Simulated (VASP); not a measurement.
All values below come from PBE GGA, VASP's PBE PAW potentials (set 64) (plane waves; VASP).

Input for VASP

### POSCAR
```
Al32As31C
1
   11.4648462108     0.0000000000     0.0000000000
    0.0000000000    11.4648462108    -0.0000000000
   -0.0000000000    -0.0000000000    11.4648462108
Al As C
32 31 1
Direct
  0.5000000000   0.0000000000   0.0000000000
  0.7500000000   0.2500000000   0.0000000000
  0.7500000000   0.0000000000   0.2500000000
  0.0000000000   0.0000000000   0.0000000000
  0.2500000000   0.2500000000   0.0000000000
  0.5000000000   0.5000000000   0.0000000000
  0.7500000000   0.7500000000   0.0000000000
  0.2500000000   0.0000000000   0.2500000000
  0.5017880000   0.2543440000   0.2512080000
  0.7456240000   0.4962210000   0.2506030000
  0.5000000000   0.0000000000   0.5000000000
  0.7462440000   0.2480760000   0.4963400000
  0.7500000000   0.0000000000   0.7500000000
  0.0000000000   0.5000000000   0.0000000000
  0.2500000000   0.7500000000   0.0000000000
  0.0000000000   0.2500000000   0.2500000000
  0.2500000000   0.5000000000   0.2500000000
  0.5000000000   0.7500000000   0.2500000000
  0.0000000000   0.0000000000   0.5000000000
  0.2500000000   0.2500000000   0.5000000000
  0.4981530000   0.5003520000   0.4965920000
  0.7500000000   0.7500000000   0.5000000000
  0.2500000000   0.0000000000   0.7500000000
  0.5000000000   0.2500000000   0.7500000000
  0.7500000000   0.5000000000   0.7500000000
  0.0000000000   0.7500000000   0.2500000000
  0.0000000000   0.5000000000   0.5000000000
  0.2500000000   0.7500000000   0.5000000000
  0.0000000000   0.2500000000   0.7500000000
  0.2500000000   0.5000000000   0.7500000000
  0.5000000000   0.7500000000   0.7500000000
  0.0000000000   0.7500000000   0.7500000000
  0.6250000000   0.1250000000   0.1250000000
  0.8750000000   0.3750000000   0.1250000000
  0.8750000000   0.1250000000   0.3750000000
  0.1250000000   0.1250000000   0.1250000000
  0.3750000000   0.3750000000   0.1250000000
  0.6250000000   0.6250000000   0.1250000000
  0.8750000000   0.8750000000   0.1250000000
  0.3750000000   0.1250000000   0.3750000000
  0.8750000000   0.6250000000   0.3750000000
  0.6250000000   0.1250000000   0.6250000000
  0.8750000000   0.3750000000   0.6250000000
  0.8750000000   0.1250000000   0.8750000000
  0.1250000000   0.6250000000   0.1250000000
  0.3750000000   0.8750000000   0.1250000000
  0.1250000000   0.3750000000   0.3750000000
  0.3750000000   0.6250000000   0.3750000000
  0.6250000000   0.8750000000   0.3750000000
  0.1250000000   0.1250000000   0.6250000000
  0.3750000000   0.3750000000   0.6250000000
  0.6250000000   0.6250000000   0.6250000000
  0.8750000000   0.8750000000   0.6250000000
  0.3750000000   0.1250000000   0.8750000000
  0.6250000000   0.3750000000   0.8750000000
  0.8750000000   0.6250000000   0.8750000000
  0.1250000000   0.8750000000   0.3750000000
  0.1250000000   0.6250000000   0.6250000000
  0.3750000000   0.8750000000   0.6250000000
  0.1250000000   0.3750000000   0.8750000000
  0.3750000000   0.6250000000   0.8750000000
  0.6250000000   0.8750000000   0.8750000000
  0.1250000000   0.8750000000   0.8750000000
  0.6207450000   0.3718160000   0.3762840000
```

### KPOINTS
```
Automatic mesh
0
Gamma
1 1 1
0 0 0
```

INCAR:
```
ISYM  =  0
PREC  =  Normal
NSW  =  60   ! most ionic steps
LCHARG  =  .FALSE.
LASPH  =  .TRUE.   ! aspherical one-centre terms
SYSTEM  =  Al32As31C
GGA  =  PE   ! PBE
EDIFF  =  1E-5
SIGMA  =  0.05
LWAVE  =  .FALSE.
MAGMOM  =  64*0.0156
ISMEAR  =  0
NELM  =  100   ! most electronic steps
LREAL  =  Auto   ! projection in real space or not
NELMIN  =  4
ENCUT  =  400   ! plane-wave cut-off (eV)
EDIFFG  =  -0.03
LORBIT  =  10
IBRION  =  2
ISPIN  =  2
LMAXMIX  =  4
ALGO  =  Fast   ! Davidson, then RMM-DIIS
ISIF  =  2   ! forces and stress, cell fixed
NELECT  =  257.0
NUPDOWN  =  1
```

POTCAR, in this order: Al As C (PBE.64 set). Program: vasp_gam.

Output of the run:

File OSZICAR:
```
...
       N       E                     dE             d eps       ncg     rms          rms(c)
DAV:   1    -0.289568462705E+03   -0.63928E-02   -0.41250E-01   712   0.132E+00    0.240E-01
RMM:   2    -0.289575678249E+03   -0.72155E-02   -0.80280E-02   650   0.443E-01    0.223E-01
RMM:   3    -0.289575647312E+03    0.30936E-04   -0.11210E-02   677   0.179E-01    0.216E-01
RMM:   4    -0.289574629167E+03    0.10181E-02   -0.12194E-02   667   0.119E-01    0.859E-02
RMM:   5    -0.289575171011E+03   -0.54184E-03   -0.32775E-03   690   0.779E-02    0.145E-01
RMM:   6    -0.289574295905E+03    0.87511E-03   -0.28308E-03   668   0.476E-02    0.503E-02
RMM:   7    -0.289574543976E+03   -0.24807E-03   -0.37265E-03   690   0.514E-02    0.796E-02
RMM:   8    -0.289574292720E+03    0.25126E-03   -0.18073E-03   656   0.350E-02    0.895E-03
RMM:   9    -0.289574289933E+03    0.27867E-05   -0.28438E-05   445   0.100E-02
   4 F= -.28957429E+03 E0= -.28955701E+03  d E =-.213588E+01  mag=     1.0000
       N       E                     dE             d eps       ncg     rms          rms(c)
DAV:   1    -0.289854460966E+03   -0.28017E+00   -0.21899E+01   644   0.933E+00    0.141E+00
RMM:   2    -0.289993109569E+03   -0.13865E+00   -0.16775E+00   644   0.238E+00    0.745E-01
RMM:   3    -0.290000593280E+03   -0.74837E-02   -0.23188E-01   665   0.971E-01    0.599E-01
RMM:   4    -0.289994335773E+03    0.62575E-02   -0.94641E-02   652   0.485E-01    0.221E-01
RMM:   5    -0.289994141481E+03    0.19429E-03   -0.11277E-02   675   0.222E-01    0.187E-01
RMM:   6    -0.289993568036E+03    0.57345E-03   -0.64864E-03   652   0.119E-01    0.133E-01
RMM:   7    -0.289993652176E+03   -0.84140E-04   -0.13867E-03   668   0.699E-02    0.591E-02
RMM:   8    -0.289993726595E+03   -0.74419E-04   -0.21420E-03   664   0.557E-02    0.578E-02
RMM:   9    -0.289993588299E+03    0.13830E-03   -0.40763E-04   626   0.277E-02    0.196E-02
RMM:  10    -0.289993589378E+03   -0.10792E-05   -0.16012E-04   542   0.165E-02    0.723E-03
RMM:  11    -0.289993590515E+03   -0.11374E-05   -0.11721E-05   403   0.757E-03
   5 F= -.28999359E+03 E0= -.28997917E+03  d E =-.419301E+00  mag=     1.0000
       N       E                     dE             d eps       ncg     rms          rms(c)
DAV:   1    -0.289997604580E+03   -0.40152E-02   -0.48921E-01   744   0.140E+00    0.205E-01
RMM:   2    -0.290000923319E+03   -0.33187E-02   -0.40013E-02   644   0.364E-01    0.123E-01
RMM:   3    -0.290001009298E+03   -0.85979E-04   -0.51082E-03   656   0.146E-01    0.943E-02
RMM:   4    -0.290000829570E+03    0.17973E-03   -0.22291E-03   651   0.744E-02    0.322E-02
RMM:   5    -0.290000829921E+03   -0.35025E-06   -0.27341E-04   649   0.343E-02    0.293E-02
RMM:   6    -0.290000814265E+03    0.15656E-04   -0.11984E-04   526   0.172E-02    0.204E-02
RMM:   7    -0.290000815350E+03   -0.10850E-05   -0.24744E-05   433   0.102E-02
   6 F= -.29000082E+03 E0= -.28998660E+03  d E =-.426525E+00  mag=     1.0000
       N       E                     dE             d eps       ncg     rms          rms(c)
DAV:   1    -0.290119481305E+03   -0.11867E+00   -0.65548E+00   644   0.472E+00    0.843E-01
RMM:   2    -0.290154983074E+03   -0.35502E-01   -0.46436E-01   646   0.120E+00    0.328E-01
RMM:   3    -0.290158948403E+03   -0.39653E-02   -0.71200E-02   653   0.499E-01    0.244E-01
RMM:   4    -0.290158630993E+03    0.31741E-03   -0.14471E-02   649   0.223E-01    0.106E-01
RMM:   5    -0.290158897111E+03   -0.26612E-03   -0.36038E-03   667   0.114E-01    0.583E-02
RMM:   6    -0.290158985813E+03   -0.88702E-04   -0.66894E-04   673   0.530E-02    0.378E-02
RMM:   7    -0.290159008313E+03   -0.22500E-04   -0.17181E-04   659   0.287E-02    0.241E-02
RMM:   8    -0.290159010470E+03   -0.21569E-05   -0.83878E-05   593   0.177E-02
   7 F= -.29015901E+03 E0= -.29014844E+03  d E =-.158195E+00  mag=     1.0000
       N       E                     dE             d eps       ncg     rms          rms(c)
DAV:   1    -0.290169551576E+03   -0.10543E-01   -0.13264E+00   712   0.213E+00    0.375E-01
RMM:   2    -0.290176668627E+03   -0.71171E-02   -0.95592E-02   646   0.544E-01    0.146E-01
RMM:   3    -0.290177467082E+03   -0.79845E-03   -0.14939E-02   658   0.227E-01    0.107E-01
RMM:   4    -0.290177420830E+03    0.46252E-04   -0.29006E-03   653   0.100E-01    0.470E-02
RMM:   5    -0.290177469981E+03   -0.49152E-04   -0.61570E-04   670   0.499E-02    0.287E-02
RMM:   6    -0.290177482318E+03   -0.12337E-04   -0.13359E-04   638   0.239E-02    0.169E-02
RMM:   7    -0.290177486336E+03   -0.40183E-05   -0.33065E-05   445   0.129E-02
   8 F= -.29017749E+03 E0= -.29016855E+03  d E =-.176671E+00  mag=     1.0000
       N       E                     dE             d eps       ncg     rms          rms(c)
DAV:   1    -0.290215114132E+03   -0.37632E-01   -0.94575E-01   644   0.212E+00    0.377E-01
RMM:   2    -0.290223379851E+03   -0.82657E-02   -0.81748E-02   644   0.535E-01    0.195E-01
RMM:   3    -0.290224569140E+03   -0.11893E-02   -0.16106E-02   666   0.240E-01    0.138E-01
RMM:   4    -0.290224301915E+03    0.26723E-03   -0.28829E-03   648   0.113E-01    0.656E-02
RMM:   5    -0.290224415135E+03   -0.11322E-03   -0.10146E-03   644   0.664E-02    0.365E-02
RMM:   6    -0.290224431747E+03   -0.16612E-04   -0.23815E-04   693   0.341E-02    0.275E-02
RMM:   7    -0.290224444350E+03   -0.12603E-04   -0.19077E-04   620   0.217E-02    0.128E-02
RMM:   8    -0.290224441195E+03    0.31542E-05   -0.32833E-05   435   0.123E-02
   9 F= -.29022444E+03 E0= -.29022213E+03  d E =-.469549E-01  mag=     1.0000
       N       E                     dE             d eps       ncg     rms          rms(c)
DAV:   1    -0.290228745137E+03   -0.43008E-02   -0.17919E-01   712   0.924E-01    0.155E-01
RMM:   2    -0.290229911958E+03   -0.11668E-02   -0.15010E-02   645   0.228E-01    0.755E-02
RMM:   3    -0.290230127945E+03   -0.21599E-03   -0.27253E-03   676   0.101E-01    0.556E-02
RMM:   4    -0.290230100428E+03    0.27517E-04   -0.38781E-04   648   0.454E-02    0.266E-02
RMM:   5    -0.290230115175E+03   -0.14747E-04   -0.14592E-04   647   0.274E-02    0.150E-02
RMM:   6    -0.290230115617E+03   -0.44162E-06   -0.31670E-05   446   0.136E-02
  10 F= -.29023012E+03 E0= -.29022907E+03  d E =-.526293E-01  mag=     1.0000
       N       E                     dE             d eps       ncg     rms          rms(c)
DAV:   1    -0.290237557883E+03   -0.74427E-02   -0.60905E-01   724   0.157E+00    0.261E-01
RMM:   2    -0.290241639742E+03   -0.40819E-02   -0.49272E-02   644   0.419E-01    0.124E-01
RMM:   3    -0.290241968837E+03   -0.32910E-03   -0.68273E-03   654   0.174E-01    0.886E-02
RMM:   4    -0.290241852317E+03    0.11652E-03   -0.16546E-03   646   0.800E-02    0.359E-02
RMM:   5    -0.290241879553E+03   -0.27236E-04   -0.30793E-04   668   0.396E-02    0.270E-02
RMM:   6    -0.290241879018E+03    0.53539E-06   -0.70968E-05   576   0.186E-02
  11 F= -.29024188E+03 E0= -.29024174E+03  d E =-.117634E-01  mag=     1.0000
       N       E                     dE             d eps       ncg     rms          rms(c)
DAV:   1    -0.290241888129E+03   -0.85759E-05   -0.40179E-04   784   0.416E-02    0.109E-02
RMM:   2    -0.290241891183E+03   -0.30533E-05   -0.46821E-05   510   0.137E-02    0.769E-03
RMM:   3    -0.290241890972E+03    0.21058E-06   -0.78404E-06   360   0.592E-03    0.475E-03
RMM:   4    -0.290241891066E+03   -0.94460E-07   -0.21126E-06   287   0.290E-03
  12 F= -.29024189E+03 E0= -.29024176E+03  d E =-.117754E-01  mag=     1.0000
       N       E                     dE             d eps       ncg     rms          rms(c)
DAV:   1    -0.290243036194E+03   -0.11452E-02   -0.52870E-02   688   0.466E-01    0.781E-02
RMM:   2    -0.290243286820E+03   -0.25063E-03   -0.36413E-03   645   0.109E-01    0.291E-02
RMM:   3    -0.290243331690E+03   -0.44869E-04   -0.62281E-04   657   0.478E-02    0.207E-02
RMM:   4    -0.290243333606E+03   -0.19161E-05   -0.98506E-05   634   0.207E-02
  13 F= -.29024333E+03 E0= -.29024315E+03  d E =-.144254E-02  mag=     1.0000
```

### OUTCAR
```
------------------------ aborting loop because EDIFF is reached ----------------------------------------
  FORCE on cell =-STRESS in cart. coord.  units (eV):
  Direction    XX          YY          ZZ          XY          YZ          ZX
  --------------------------------------------------------------------------------------
  Total        4.8686208      4.6746135      4.8854296     -0.0145185     -0.0222226     -0.0058353
  in kB        5.1762094      4.9699450      5.1940801     -0.0154357     -0.0236266     -0.0062039
  external PRESSURE =       5.1134115 kB  Pullay stress =       0.0000000 kB
  volume of cell :     1506.97
      direct lattice vectors                 reciprocal lattice vectors
    11.464846211  0.000000000  0.000000000     0.087223150  0.000000000  0.000000000
     0.000000000 11.464846211  0.000000000     0.000000000  0.087223150  0.000000000
     0.000000000  0.000000000 11.464846211     0.000000000  0.000000000  0.087223150
  FREE ENERGIE OF THE ION-ELECTRON SYSTEM (eV)
  ---------------------------------------------------
  free  energy   TOTEN  =      -290.2433336059 eV

  energy  without entropy=     -290.2429567122  energy(sigma->0) =     -290.24314516

 total charge

# of ion       s       p       d       tot
------------------------------------------
    1        0.395   0.355   0.000   0.751
    2        0.395   0.363   0.000   0.759
    3        0.396   0.363   0.000   0.758
    4        0.395   0.362   0.000   0.757
    5        0.395   0.356   0.000   0.751
    6        0.395   0.363   0.000   0.759
    7        0.395   0.355   0.000   0.751
    8        0.395   0.356   0.000   0.751
    9        0.388   0.347   0.000   0.735
   10        0.388   0.347   0.000   0.735
   11        0.395   0.363   0.000   0.759
   12        0.388   0.347   0.000   0.735
   13        0.395   0.355   0.000   0.751
   14        0.395   0.356   0.000   0.751
   15        0.395   0.362   0.000   0.757
   16        0.395   0.363   0.000   0.759
   17        0.395   0.363   0.000   0.759
   18        0.396   0.363   0.000   0.759
   19        0.395   0.355   0.000   0.751
   20        0.395   0.363   0.000   0.759
   21        0.388   0.347   0.000   0.735
   22        0.396   0.363   0.000   0.758
   23        0.395   0.362   0.000   0.757
   24        0.395   0.363   0.000   0.759
   25        0.395   0.363   0.000   0.758
   26        0.395   0.355   0.000   0.750
   27        0.395   0.363   0.000   0.758
   28        0.395   0.356   0.000   0.751
   29        0.395   0.356   0.000   0.751
   30        0.395   0.356   0.000   0.751
   31        0.395   0.355   0.000   0.751
   32        0.395   0.362   0.000   0.757
   33        1.190   1.665   0.023   2.877
   34        1.190   1.654   0.021   2.864
   35        1.190   1.665   0.023   2.877
   36        1.187   1.679   0.023   2.890
   37        1.189   1.654   0.021   2.864
   38        1.190   1.665   0.023   2.877
   39        1.187   1.668   0.021   2.877
   40        1.190   1.665   0.023   2.877
   41        1.190   1.665   0.023   2.877
   42        1.190   1.665   0.023   2.877
   43        1.190   1.654   0.021   2.864
   44        1.187   1.679   0.023   2.890
   45        1.187   1.679   0.023   2.890
   46        1.187   1.668   0.021   2.877
   47        1.186   1.675   0.023   2.885
   48        1.190   1.665   0.023   2.877
   49        1.186   1.676   0.023   2.884
   50        1.187   1.679   0.023   2.890
   51        1.189   1.654   0.021   2.864
   52        1.190   1.665   0.023   2.877
   53        1.187   1.668   0.021   2.877
   54        1.187   1.679   0.023   2.890
   55        1.186   1.676   0.023   2.885
   56        1.187   1.679   0.023   2.890
   57        1.190   1.655   0.022   2.868
   58        1.187   1.679   0.023   2.890
   59        1.187   1.668   0.021   2.877
   60        1.189   1.657   0.022   2.868
   61        1.187   1.679   0.023   2.890
   62        1.190   1.655   0.022   2.868
   63        1.186   1.685   0.023   2.895
   64        0.837   1.537   0.000   2.374
--------------------------------------------------
tot         50.296  64.717   0.691 115.704

 magnetization (x)

# of ion       s       p       d       tot
------------------------------------------
    1        0.001   0.003   0.000   0.004
    2        0.000   0.002   0.000   0.002
    3       -0.000   0.002   0.000   0.002
    4        0.000   0.002   0.000   0.003
    5        0.001   0.002   0.000   0.003
    6        0.000   0.002   0.000   0.002
    7        0.001   0.003   0.000   0.004
    8        0.001   0.003   0.000   0.004
    9        0.001   0.004   0.000   0.005
   10        0.001   0.004   0.000   0.005
   11       -0.000   0.002   0.000   0.002
   12        0.001   0.004   0.000   0.005
   13        0.001   0.003   0.000   0.004
   14        0.001   0.002   0.000   0.003
   15        0.000   0.002   0.000   0.003
   16        0.000   0.002   0.000   0.002
   17        0.000   0.002   0.000   0.002
...
```
(Selected blocks of OUTCAR.)

File CONTCAR:
```
Al32As31C
   1.00000000000000
    11.4648462107999993    0.0000000000000000    0.0000000000000000
     0.0000000000000000   11.4648462107999993    0.0000000000000000
     0.0000000000000000    0.0000000000000000   11.4648462107999993
  Al              As              C
    32    31     1
Direct
     0.5017503570901540    0.0038671551144617    0.0019061791884345
     0.7490671863005853    0.2493031682032146    0.0015032388263528
     0.7492047257230714    0.0028430766356285    0.2505960750596828
     0.0006429838772669    0.0007321876737756    0.9992719712941884
     0.2520015580612116    0.2503303508939199    0.0020453053710984
     0.5007125317205112    0.5006046492084707    0.0014002345983831
     0.7481245461985998    0.7460060078096247    0.0019209064223666
     0.2517748048644776    0.0037100987753205    0.2517420085195326
     0.5230012088906649    0.2705361905264755    0.2733640022390602
     0.7259947458196675    0.4790625733266254    0.2734668996650359
     0.5005687417587542    0.0027393472051379    0.4992164135197969
     0.7259156328910494    0.2702820516519045    0.4764375019029307
     0.7481830147626697    0.0036281147739165    0.7480790753234684
     0.9975926330013920    0.4996179825887044    0.0021106719234983
     0.2492681707600869    0.7492402630597765    0.9992714163930987
     0.9982623194328624    0.2493905987840984    0.2508261264321014
     0.2513482980231915    0.5006658462263158    0.2507059140829191
     0.5006074523129330    0.7471202850617327    0.2506550436418526
     0.9978215985252746    0.0038545824019759    0.4981098094440352
     0.2513738181852243    0.2493364079778544    0.4991225012404576
     0.5228886873027300    0.4793318434610257    0.4764734092824774
     0.7491842274881400    0.7469085384926522    0.4991926818209934
     0.2492564977704270    0.0007782822980171    0.7506511313030311
     0.5007403599209018    0.2494157361363869    0.7484765521931137
     0.7490224333671754    0.5004966020871136    0.7482013825760477
     0.9977214227220993    0.7459891383940327    0.2518464645041607
     0.9981157969138507    0.5004403722802645    0.4990120223355837
     0.2516185791386798    0.7462369944161819    0.4981313091326042
     0.9976162660259057    0.2503044843486260    0.7476672095915221
     0.2518818291121004    0.4997201514781681    0.7479072811446870
     0.5017595779322874    0.7461263047363604    0.7479263407003055
     0.0006058067134843    0.7491842447002991    0.7506400780984180
     0.6229921606136126    0.1312914867358423    0.1312747008378625
     0.8684662436652875    0.3765155089955464    0.1313127276349587
     0.8685050224593469    0.1312968218126689    0.3767161558056999
     0.1250036841999891    0.1254127604736074    0.1252882298213244
     0.3810231983229084    0.3734594920604290    0.1310702782835462
     0.6265929175637278    0.6186306802292790    0.1312516916050965
     0.8745572641434611    0.8746586418213174    0.1252958748395347
     0.3809904756224595    0.1310613172468074    0.3731472404374417
     0.8683342016387863    0.6183884676088839    0.3730128682064785
     0.6265728706112310    0.1309769815660349    0.6189093347089020
     0.8683468149597892    0.3731570954831042    0.6184250557141147
     0.8746340379909219    0.1253391016993516    0.8748626616705367
     0.1247110158829669    0.6246197999892722    0.1252014935836281
     0.3753152459449156    0.8752923035285193    0.1253095912018012
     0.1249224829025649    0.3749871647042144    0.3749195387768092
     0.3808794558408498    0.6189391575694894    0.3766974953301315
     0.6249633679680469    0.8749579223309261    0.3749393204580522
     0.1247868176273099    0.1253408408431972    0.6246512655658906
     0.3809422111422504    0.3765376294894898    0.6188609502582264
     0.6229103210637038    0.6186274655508578    0.6185736137960499
     0.8745619922214881    0.8751631300117949    0.6245412896062171
     0.3752378712060213    0.1254055108445241    0.8750826305713707
     0.6249595479765827    0.3749845533346063    0.8749739107210271
     0.8745552304744325    0.6245032187486154    0.8749509595155501
     0.1247446978299424    0.8749784363150470    0.3749212938211410
     0.1248700632201983    0.6244941747767860    0.6245797208702666
     0.3752278723835963    0.8746757937518708    0.6246017678631353
     0.1247727127875319    0.3749543844929945    0.8749501449087375
     0.3752154710075314    0.6246169784076158    0.8748232358656604
     0.6249414102355998    0.8749163235133435    0.8750204991815139
     0.1249629699923764    0.8749831558846808    0.8749538524561916
     0.6244265378931361    0.3748390694512213    0.3750304483118627
```

At this cut-off the stress carries a Pulay error, which pulls relaxed volumes low. The cell is charged, with a uniform compensating background. The supercell is sampled at Γ alone, which is coarse: total energies, pressure and levels can be off, energies of defects by several tenths of an eV.

The cell is a supercell with a defect, built from AlAs (zinc blende): C_As, charge -2. Carbon on an arsenic site is a single acceptor, which charge -1 already fills. The second added electron goes into the host's conduction band and spreads over the whole cell, as the tiny site moments show, so this isn't a localised charge state of the defect.
